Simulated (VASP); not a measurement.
Given:

```
SrO
1.0
    3.68061     0.00000     0.00000
    0.00000     3.68061     0.00000
    0.00000     0.00000    30.74681
Sr O
6 6
Direct
  0.00000   0.50000   0.28870
  0.50000   0.00000   0.37230
  0.00000   0.50000   0.45748
  0.50000   0.00000   0.54252
  0.00000   0.50000   0.62770
  0.50000   0.00000   0.71130
  0.00000   0.50000   0.37136
  0.50000   0.00000   0.29063
  0.00000   0.50000   0.54204
  0.50000   0.00000   0.45796
  0.00000   0.50000   0.70937
  0.50000   0.00000   0.62864
```

Method: PBE GGA, VASP's PBE PAW potentials (set 64) (plane waves; VASP). Numerical set-up: PREC = Normal, 450 eV cut-off, 6×6×1 Γ-centred mesh, Gaussian smearing of 0.050 eV, potentials Sr_sv O.

Task: What does the run give for the energy per atom (σ→0), band gap (on the k-mesh) with the smallest direct gap where there is one?

Result: 
```json
{
 "band gap (on the k-mesh)": "2.46 eV",
 "smallest direct gap (on the k-mesh)": "2.46 eV",
 "energy per atom (σ→0)": "-5.958 eV/atom"
}
```

Only differences to runs with the same potentials and settings are physical.

The cell is a thin slab with vacuum, built from SrO (rock salt): (100) face.
